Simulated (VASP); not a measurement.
# Li3Zn (Pm-3m) in VASP: further runs

One crystal, Li3Zn, is run at these levels: PBEsol+D3(BJ); tasks: single point, relaxation of cell and atoms.

All numbers are computed with VASP 6.6.1; they aren't measurements. Logs are shortened: lines on timing, memory, paths and dates and some standing lists are left out, and cuts for length are marked.

## Step 1: Starting point

It takes space group Pm-3m (No. 221, cubic). The conventional cell has a = 3.888 Å, b = 3.888 Å, c = 3.888 Å, α = 90.00°, β = 90.00°, γ = 90.00°. Zn (site symmetry m-3m) has 12 Li at 2.75 Å as nearest neighbours. Li (site symmetry 4/mmm) has 4 Zn at 2.75 Å and 8 Li at 2.75 Å as nearest neighbours.

The cell was built by a generator and needn't be a form met in nature.

## Step 2: Single point, PBEsol+D3(BJ)

INCAR reads:

```
SYSTEM = Li3Zn
PREC = Accurate ; ENCUT = 520
EDIFF = 1E-6 ; ISMEAR = 1
SIGMA = 0.05 ; LREAL = .FALSE.
LASPH = .TRUE. ; NELM = 100
ALGO = Normal ; ISIF = 2
LWAVE = .FALSE. ; LCHARG = .FALSE.
GGA = PS ; IVDW = 12
NBANDS = 18
```

KPOINTS reads:

```
Automatic mesh
0
G
  11 11 11
  0 0 0
```

POSCAR reads:

```
Li3Zn
1.0
    3.8875321859      0.0000000000      0.0000000000
    0.0000000000      3.8875321859      0.0000000000
    0.0000000000      0.0000000000      3.8875321859
Zn Li
1 3
Direct
    0.0000000000      0.0000000000      0.0000000000
    0.0000000000      0.5000000000      0.5000000000
    0.5000000000      0.0000000000      0.5000000000
    0.5000000000      0.5000000000      0.0000000000
```

Potentials or basis: VASP PAW PBE potentials, release 64 (Zn, Li_sv).

Command:

```sh
$ cat potpaw_PBE.64/Zn/POTCAR potpaw_PBE.64/Li_sv/POTCAR > POTCAR
$ mpirun -np 1 vasp_std > vasp.out
```

OUTCAR:

```text
SYSTEM = Li3Zn
   PREC = Accurate
   ENCUT = 520
   EDIFF = 1E-6
   ISMEAR = 1
   LREAL = .FALSE.
   LASPH = .TRUE.
   NELM = 100
   ISIF = 2
   GGA = PS
   IVDW = 12
 IVDW          = 12

 ion  position               nearest neighbor table
   1  0.000  0.000  0.000-   2 2.75   3 2.75   4 2.75   2 2.75   3 2.75   2 2.75   4 2.75   2 2.75
                             3 2.75   4 2.75   3 2.75   4 2.75
   2  0.000  0.500  0.500-   1 2.75   1 2.75   1 2.75   1 2.75
   3  0.500  0.000  0.500-   1 2.75   1 2.75   1 2.75   1 2.75
   4  0.500  0.500  0.000-   1 2.75   1 2.75   1 2.75   1 2.75

  LATTYP: Found a simple cubic cell.
 ALAT       =     3.8875321859

  Lattice vectors:

 A1 = (   3.8875321859,   0.0000000000,   0.0000000000)
 A2 = (   0.0000000000,   3.8875321859,   0.0000000000)
 A3 = (   0.0000000000,   0.0000000000,   3.8875321859)

Analysis of symmetry for initial positions (statically):
=====================================================================
 Subroutine PRICEL returns:
 Original cell was already a primitive cell.

 Routine SETGRP: Setting up the symmetry group for a
 simple cubic supercell.

 Subroutine GETGRP returns: Found 48 space group operations
 (whereof 48 operations were pure point group operations)
 out of a pool of 48 trial point group operations.

The static configuration has the point symmetry O_h .

Analysis of symmetry for dynamics (positions and initial velocities):
=====================================================================
 Subroutine PRICEL returns:
 Original cell was already a primitive cell.

 Routine SETGRP: Setting up the symmetry group for a
 simple cubic supercell.

 Subroutine GETGRP returns: Found 48 space group operations
 (whereof 48 operations were pure point group operations)
 out of a pool of 48 trial point group operations.

The dynamic configuration has the point symmetry O_h .

 Subroutine INISYM returns: Found 48 space group operations
 (whereof 48 operations are pure point group operations),
 and found     1 'primitive' translations

----------------------------------------------------------------------------------------

                                     Primitive cell

  volume of cell :      58.7519

  direct lattice vectors                    reciprocal lattice vectors
     3.887532186  0.000000000  0.000000000     0.257232597  0.000000000  0.000000000
     0.000000000  3.887532186  0.000000000     0.000000000  0.257232597  0.000000000
     0.000000000  0.000000000  3.887532186     0.000000000  0.000000000  0.257232597

  length of vectors
     3.887532186  3.887532186  3.887532186     0.257232597  0.257232597  0.257232597

  position of ions in fractional coordinates (direct lattice)
     0.000000000  0.000000000  0.000000000
     0.000000000  0.500000000  0.500000000
     0.500000000  0.000000000  0.500000000
     0.500000000  0.500000000  0.000000000

  ion indices of the primitive-cell ions
   primitive index   ion index
                 1           1
                 2           2
                 3           3
                 4           4

----------------------------------------------------------------------------------------

 KPOINTS: Automatic mesh

Automatic generation of k-mesh.
 Grid dimensions read from file:
 generate k-points for:   11   11   11

 Generating k-lattice:

  Cartesian coordinates                     Fractional coordinates (reciprocal lattice)
     0.023384782  0.000000000  0.000000000     0.090909091  0.000000000  0.000000000
     0.000000000  0.023384782  0.000000000     0.000000000  0.090909091  0.000000000
     0.000000000  0.000000000  0.023384782     0.000000000  0.000000000  0.090909091

  Length of vectors
     0.023384782  0.023384782  0.023384782

  Shift w.r.t. Gamma in fractional coordinates (k-lattice)
     0.000000000  0.000000000  0.000000000

 Subroutine IBZKPT returns following result:
 ===========================================

 Found     56 irreducible k-points:

 Following reciprocal coordinates:
            Coordinates               Weight
  0.000000  0.000000  0.000000      1.000000
  0.090909  0.000000  0.000000      6.000000
  0.181818  0.000000  0.000000      6.000000
  0.272727  0.000000  0.000000      6.000000
  0.363636  0.000000  0.000000      6.000000
  0.454545  0.000000  0.000000      6.000000
[... 16 lines left out ...]
  0.181818  0.090909  0.090909     24.000000
  0.272727  0.090909  0.090909     24.000000
 [... further k-points ...]
   k-points           NKPTS =     56   k-points in BZ     NKDIM =     56   number of bands    NBANDS=     18
   number of dos      NEDOS =    301   number of ions     NIONS =      4
   total plane-waves  NPLWV =  27000
   dimension x,y,z NGX =    30 NGY =   30 NGZ =   30
   dimension x,y,z NGXF=    60 NGYF=   60 NGZF=   60
   ions per type =               1   3
   NGX,Y,Z   is equivalent  to a cutoff of  12.83, 12.83, 12.83 a.u.
   NGXF,Y,Z  is equivalent  to a cutoff of  25.66, 25.66, 25.66 a.u.
 SYSTEM =  Li3Zn
   PREC   = accura    normal or accurate (medium, high low for compatibility)
   ISTART =      0    job   : 0-new  1-cont  2-samecut
   ICHARG =      2    charge: 1-file 2-atom 10-const
   ISPIN  =      1    spin polarized calculation?
   LNONCOLLINEAR =      F non collinear calculations
   LSORBIT =      F    spin-orbit coupling
   LASPH  =      T    aspherical Exc in radial PAW
   ENCUT  =  520.0 eV  38.22 Ry    6.18 a.u.   7.23  7.23  7.23*2*pi/ulx,y,z
   NELM   =    100;   NELMIN=  2; NELMDL= -5     # of ELM steps
   EDIFF  = 0.1E-05   stopping-criterion for ELM
   LREAL  =      F    real-space projection
   EDIFFG = 0.1E-04   stopping-criterion for IOM
   NSW    =      0    number of steps for IOM
   IBRION =     -1    ionic relax: 0-MD 1-quasi-New 2-CG
   NFREE  =      0    steps in history (QN), initial steepest desc. (CG)
   ISIF   =      2    stress and relaxation
   ISYM   =      2    0-nonsym 1-usesym 2-fastsym
   POTIM  = 0.5000    time-step for ionic-motion
   TEBEG  =    0.0;   TEEND  =   0.0 temperature during run
   PSTRESS=    0.0 pullay stress
   NELECT =      21.0000    total number of electrons
   NUPDOWN=      -1.0000    fix difference up-down
   EMIN   =  10.00;   EMAX   =-10.00  energy-range for DOS
   EFERMI =   0.00;   METHOD = LEGACY
   ISMEAR =     1;   SIGMA  =   0.05  broadening in eV -4-tet -1-fermi 0-gaus
   EFERMI_NEDOS =   21; number of points for ismear=-14 and -15
   IALGO  =     38    algorithm
   IMIX   =      4    mixing-type and parameters
     AMIX     =   0.40;   BMIX     =  1.00
     AMIX_MAG =   1.60;   BMIX_MAG =  1.00
  volume/ion in A,a.u.               =      14.69        99.12
  Fermi-wavevector in a.u.,A,eV,Ry     =   1.161825  2.195530 18.365642  1.349837
  Thomas-Fermi vector in A             =   2.298392
   LORBIT       =      0    0 simple, 1 ext, 2 COOP (PROOUT), +10 PAW based schemes
   GGA     = PS    functional components
   LHFCALC =     F    Hartree Fock is set to
   AEXX    =    0.0000 exact exchange contribution
   IVDW    =    12    specifies the selected vdW correction
   LEPSILON=     F    determine dielectric tensor
   LRPA    =     F    only Hartree local field effects (RPA)
 non-spin polarized calculation
 Methfessel and Paxton  Order N= 1 SIGMA  =   0.05
  energy-cutoff  :      520.00
  volume of cell :       58.75
 maximum number of plane-waves:      1604
 NGX is ok and might be reduce to    30
   NGX = 15   NGY = 15   NGZ = 15

 number of electron      20.9999945 magnetization

 Free energy of the ion-electron system (eV)
  ---------------------------------------------------
  ext. energy  EPLUGINS =         0.00000000
  ---------------------------------------------------
  free energy    TOTEN  =        -7.68847399 eV

  energy without entropy =       -7.68872454  energy(sigma->0) =       -7.68855750

 E-fermi :   1.7417     XC(G=0):  -8.9075

 val. band max:        1.7339975892   @ k =   0.4545   0.3636   0.3636
 cond. band min:       1.7678871190   @ k =   0.3636   0.2727   0.1818
 fundamental gap:      0.0338895298
 Fermi energy:         1.7416964754

 k-point     1 :       0.0000    0.0000    0.0000
  band No.  band energies     occupation
      1     -43.4805      2.00000
      2     -43.4157      2.00000
      3     -43.4157      2.00000
      4      -5.3138      2.00000
      5      -5.3138      2.00000
      6      -5.2175      2.00000
[... 10 lines left out ...]
     17      11.9963      0.00000
     18      12.0196      0.00000

 k-point     2 :       0.0909    0.0000    0.0000
  band No.  band energies     occupation
      1     -43.4791      2.00000
      2     -43.4169      2.00000
      3     -43.4158      2.00000
      4      -5.3145      2.00000
      5      -5.3071      2.00000
      6      -5.2219      2.00000
[... 10 lines left out ...]
     17      11.1977      0.00000
     18      11.8511      0.00000

 k-point     3 :       0.1818    0.0000    0.0000
  band No.  band energies     occupation
      1     -43.4756      2.00000
      2     -43.4203      2.00000
      3     -43.4159      2.00000
      4      -5.3164      2.00000
      5      -5.2909      2.00000
      6      -5.2337      2.00000
[... 10 lines left out ...]
     17       9.8457      0.00000
     18      11.4205      0.00000

 k-point     4 :       0.2727    0.0000    0.0000
  band No.  band energies     occupation
      1     -43.4704      2.00000
      2     -43.4252      2.00000
      3     -43.4156      2.00000
      4      -5.3189      2.00000
      5      -5.2728      2.00000
      6      -5.2490      2.00000
[... 375 lines left out ...]
      4      -5.3043      2.00000
      5      -5.3043      2.00000
      6      -5.2273      2.00000
[... 10 lines left out ...]
     17      10.9753      0.00000
     18      10.9753      0.00000

 k-point    23 :       0.1818    0.0909    0.0909
  band No.  band energies     occupation
      1     -43.4734      2.00000
      2     -43.4207      2.00000
      3     -43.4175      2.00000
      4      -5.3060      2.00000
      5      -5.2864      2.00000
      6      -5.2386      2.00000
[... 10 lines left out ...]
     17      10.1190      0.00000
     18      11.0989      0.00000

 k-point    24 :       0.2727    0.0909    0.0909
  band No.  band energies     occupation
      1     -43.4683      2.00000
      2     -43.4256      2.00000
      3     -43.4174      2.00000
      4      -5.3083      2.00000
      5      -5.2662      2.00000
      6      -5.2538      2.00000
[... 10 lines left out ...]
     17      10.5538      0.00000
     18      11.0267      0.00000

 [... further k-points ...]

------------------------ aborting loop because EDIFF is reached ----------------------------------------

 Edisp (eV)   -0.95769

 E8    (eV) :    -0.6154

  FORCE on cell =-STRESS in cart. coord.  units (eV):
  Direction    XX          YY          ZZ          XY          YZ          ZX
  --------------------------------------------------------------------------------------
  -------------------------------------------------------------------------------------
  Total      -0.02559    -0.02559    -0.02559     0.00000     0.00000     0.00000
  in kB      -0.69790    -0.69790    -0.69790     0.00000     0.00000     0.00000
  external pressure =       -0.70 kB  Pullay stress =        0.00 kB

 VOLUME and BASIS-vectors are now :
 -----------------------------------------------------------------------------
  energy-cutoff  :      520.00
  volume of cell :       58.75
      direct lattice vectors                 reciprocal lattice vectors
     3.887532186  0.000000000  0.000000000     0.257232597  0.000000000  0.000000000
     0.000000000  3.887532186  0.000000000     0.000000000  0.257232597  0.000000000
     0.000000000  0.000000000  3.887532186     0.000000000  0.000000000  0.257232597

 POSITION                                       TOTAL-FORCE (eV/Angst)
 -----------------------------------------------------------------------------------
      0.00000      0.00000      0.00000         0.000000      0.000000      0.000000
      0.00000      1.94377      1.94377         0.000000      0.000000      0.000000
      1.94377      0.00000      1.94377         0.000000      0.000000      0.000000
      1.94377      1.94377      0.00000         0.000000      0.000000      0.000000
 -----------------------------------------------------------------------------------
    total drift:                                0.000000      0.000000     -0.000000

  FREE ENERGIE OF THE ION-ELECTRON SYSTEM (eV)
  ---------------------------------------------------
  free  energy   TOTEN  =        -8.6461643534 eV

  energy  without entropy=       -8.6464149031  energy(sigma->0) =       -8.64624787
```

It took 27 s on 1 thread of Intel Xeon Platinum 8488C (Sapphire Rapids), shared host; peak memory 0.21 GiB.

What came out:

| Property | Result |
| --- | --- |
| Free energy | -8.6462 eV |
| Band gap on the k mesh | none (metal or under the smearing width) |
| Dispersion energy per atom | -0.239 eV |

Levels at points of the mesh, in eV from the Fermi level:
```
           k point  band 6  band 7  band 8  band 9  band 10  band 11  band 12  band 13  band 14  band 15
(0.00, 0.00, 0.00)   -6.96   -6.96   -6.96   -6.05     1.28     1.28     1.28     3.83     6.22     6.22
```

Caveat: the cutoff is under 1.25 times the usual one of these potentials, so pressure, stress and relaxed cells hold a basis-set (Pulay) error; the PAW data sets were made with another functional, which shifts forces and pressure a little; pairwise dispersion overbinds metals, which lowers pressure and volume.

[end of part 1 of 2]
